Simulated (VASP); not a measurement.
Level of theory: PBEsol GGA, VASP's PBE PAW potentials (set 64) (plane waves; VASP 6.6.1).

The input files of a VASP run:

POSCAR:
```
Sr atom
1.0
 12.0000000000   0.0000000000   0.0000000000
  0.0000000000  12.5000000000   0.0000000000
  0.0000000000   0.0000000000  13.0000000000
Sr
1
Direct
  0.0000000000   0.0000000000   0.0000000000
```

**INCAR**
```
NUPDOWN = 0
SIGMA = 0.01   ! width (eV)
LREAL = .FALSE.   ! projection in real space or not
LWAVE = .FALSE.
ALGO = All   ! all-band CG
GGA = PS   ! PBEsol
ENCUT = 520
SYSTEM = Sr atom
LASPH = .TRUE.
EDIFF = 1E-6   ! SCF stop (eV)
PREC = Normal
LMAXMIX = 4   ! l cut-off of mixed one-centre charges
MAGMOM = 0
LORBIT = 10
ISMEAR = 0
ISPIN = 2   ! spin-polarised
ISYM = 0
LCHARG = .FALSE.
NELM = 200
```

File KPOINTS:
```
Automatic mesh
0
Gamma
1 1 1
0 0 0
```

POTCAR, in this order: Sr_sv (PBE.64 set). Program: vasp_gam. Read from the step before: WAVECAR.

Output of the run:

**OUTCAR**
```
 ion  position               nearest neighbor table
   1  0.000  0.000  0.000-
 Subroutine IBZKPT returns following result:
 Found      1 irreducible k-points:

 Following reciprocal coordinates:
            Coordinates               Weight
  0.000000  0.000000  0.000000      1.000000
   k-points           NKPTS =      1   k-points in BZ     NKDIM =      1   number of bands    NBANDS=      9
   number of dos      NEDOS =    301   number of ions     NIONS =      1
   total plane-waves  NPLWV = 392000
   dimension x,y,z NGX =    70 NGY =   70 NGZ =   80
   dimension x,y,z NGXF=   140 NGYF=  140 NGZF=  160
   ions per type =               1
   PREC   = normal    normal or accurate (medium, high low for compatibility)
   ISTART =      1    job   : 0-new  1-cont  2-samecut
   ICHARG =      0    charge: 1-file 2-atom 10-const
   ISPIN  =      2    spin polarized calculation?
   LNONCOLLINEAR =      F non collinear calculations
   LSORBIT =      F    spin-orbit coupling
   INIWAV =      1    electr: 0-lowe 1-rand  2-diag
   ENCUT  =  520.0 eV  38.22 Ry    6.18 a.u.  22.31 23.24 24.17*2*pi/ulx,y,z
   NELM   =    200;   NELMIN=  2; NELMDL=  0     # of ELM steps
   EDIFF  = 0.1E-05   stopping-criterion for ELM
   LREAL  =      F    real-space projection
   NLSPLINE    = F    spline interpolate recip. space projectors
   LMAXMIX     =    4 max onsite mixed and CHGCAR
   VOSKOWN=      0    Vosko Wilk Nusair interpolation
   EDIFFG = 0.1E-04   stopping-criterion for IOM
   NSW    =      0    number of steps for IOM
   NBLOCK =      1;   KBLOCK =      1    inner block; outer block
   IBRION =     -1    ionic relax: 0-MD 1-quasi-New 2-CG
   NFREE  =      0    steps in history (QN), initial steepest desc. (CG)
   ISIF   =      2    stress and relaxation
   ISYM   =      0    0-nonsym 1-usesym 2-fastsym
   TEIN   =    0.0    initial temperature
   TEBEG  =    0.0;   TEEND  =   0.0 temperature during run
   SMASS  =  -3.00    Nose mass-parameter (am)
   PSTRESS=    0.0 pullay stress
   NELECT =      10.0000    total number of electrons
...
```

### OSZICAR
```
       N       E                     dE             d eps       ncg     rms           ort
SDA:   1    -0.355081674239E-01   -0.35508E-01    0.00000E+00     9   0.317E-02   0.000E+00
CGA:   2    -0.366871571792E-01   -0.11790E-02   -0.11811E-02     9   0.175E-02  -0.124E-04
CGA:   3    -0.369376463594E-01   -0.25049E-03   -0.24881E-03     9   0.350E-03  -0.232E-04
CGA:   4    -0.369994126165E-01   -0.61766E-04   -0.61438E-04     9   0.160E-03  -0.104E-04
CGA:   5    -0.370393295062E-01   -0.39917E-04   -0.40265E-04     9   0.885E-04  -0.657E-05
CGA:   6    -0.370608421583E-01   -0.21513E-04   -0.21637E-04     9   0.537E-04  -0.287E-05
CGA:   7    -0.370745125011E-01   -0.13670E-04   -0.13787E-04     9   0.214E-04  -0.238E-05
CGA:   8    -0.370795860377E-01   -0.50735E-05   -0.51323E-05     9   0.736E-05  -0.197E-05
CGA:   9    -0.370815362003E-01   -0.19502E-05   -0.20627E-05     9   0.329E-05  -0.134E-05
CGA:  10    -0.370822930449E-01   -0.75684E-06   -0.78825E-06     9   0.119E-05  -0.526E-06
   1 F= -.37082293E-01 E0= -.37082293E-01  d E =-.857900E-62  mag=     0.0000
```

File OUTCAR:
```
------------------------ aborting loop because EDIFF is reached ----------------------------------------
  FORCE on cell =-STRESS in cart. coord.  units (eV):
  Direction    XX          YY          ZZ          XY          YZ          ZX
  --------------------------------------------------------------------------------------
  Total       -0.0318131     -0.0199308     -0.0134549      0.0000090     -0.0000003     -0.0000154
  in kB       -0.0261386     -0.0163757     -0.0110550      0.0000074     -0.0000002     -0.0000126
  external PRESSURE =      -0.0178564 kB  Pullay stress =       0.0000000 kB
  volume of cell :     1950.00
      direct lattice vectors                 reciprocal lattice vectors
    12.000000000  0.000000000  0.000000000     0.083333333  0.000000000  0.000000000
     0.000000000 12.500000000  0.000000000     0.000000000  0.080000000  0.000000000
     0.000000000  0.000000000 13.000000000     0.000000000  0.000000000  0.076923077
 POSITION                                       TOTAL-FORCE (eV/Angst)
 -----------------------------------------------------------------------------------
      0.00000      0.00000      0.00000        -0.000003      0.000049     -0.000034
 -----------------------------------------------------------------------------------
    total drift:                               -0.000003      0.000049     -0.000034
  FREE ENERGIE OF THE ION-ELECTRON SYSTEM (eV)
  ---------------------------------------------------
  free  energy   TOTEN  =        -0.0370822930 eV

  energy  without entropy=       -0.0370822930  energy(sigma->0) =       -0.03708229

 total charge

# of ion       s       p       d       tot
------------------------------------------
    1        2.151   5.592   0.000   7.743

 magnetization (x)

# of ion       s       p       d       tot
------------------------------------------
    1        0.000  -0.000   0.000  -0.000
```
(Selected blocks of OUTCAR.)

The atom is in its closed-shell 5s² singlet, the ground state of Sr.

The cell is a free atom in a box.
